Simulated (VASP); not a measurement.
VASP runs on AgPPt5 (space group P4/mmm) share one base input (PBEsol GGA, plane waves, VASP's PBE PAW potentials (set 64)) and change the settings named in each case.

**KPOINTS**
```
kpoints
0
Gamma
 6 6 3
0 0 0
```

File POSCAR:
```
AgPPt5
1
    3.9630100000     0.0000000000     0.0000000000
    0.0000000000     3.9630100000     0.0000000000
    0.0000000000     0.0000000000     7.1180100000
Ag P Pt
1 1 5
Direct
  0.5000000000   0.5000000000   0.0000000000
  0.0000000000   0.0000000000   0.5000000000
  0.0000000000   0.0000000000   0.0000000000
  0.5000000000   0.0000000000   0.7029900000
  0.5000000000   0.0000000000   0.2970100000
  0.0000000000   0.5000000000   0.7029900000
  0.0000000000   0.5000000000   0.2970100000
```

### INCAR
```
ALGO = Normal
EDIFF = 1E-6
ENCUT = 300
GGA = PS
ISIF = 2
ISMEAR = 0
LASPH = .TRUE.
LCHARG = .FALSE.
LMAXMIX = 6
LREAL = .FALSE.
LWAVE = .FALSE.
NELM = 100
PREC = Accurate
SIGMA = 0.2
SYSTEM = AgPPt5
```

POTCAR, in this order: Ag P Pt (PBE.64 set). Program: vasp_std.

| change | E(σ→0) (eV/atom) | pressure (GPa) | largest force (eV/Å) | −TS (eV) |
|---|---|---|---|---|
| base run | -6.4544 | -10.50 | 0.007 | -0.1057 |
| GGA removed, POTCAR Ag P Pt (LDA.64 set) | -6.9290 | -14.29 | 0.035 | -0.1054 |
| GGA_COMPAT = .FALSE., LNONCOLLINEAR = .TRUE., LSORBIT = .TRUE., MAGMOM = 0.0 0.0 0.0 0.0 0.0 0.0 0.0 0.0 0.0 0.0 0.0 0.0 0.0 0.0 0.0 0.0 0.0 0.0 0.0 0.0 0.0, program vasp_ncl | -6.7133 | -10.33 | 0.042 | -0.1049 |
| KPOINTS 1×1×1 Γ-centred mesh | -5.1175 | 10.57 | 0.245 | -0.5031 |
 Energies of different potentials or functionals have different zeros. At this cut-off the stress carries a Pulay error, which pulls relaxed volumes low.

The structure comes from a computed database's AgPPt5 entry (P4/mmm); how it stands against other phases isn't given here. The cell was not relaxed at this level, and it may have been scaled.
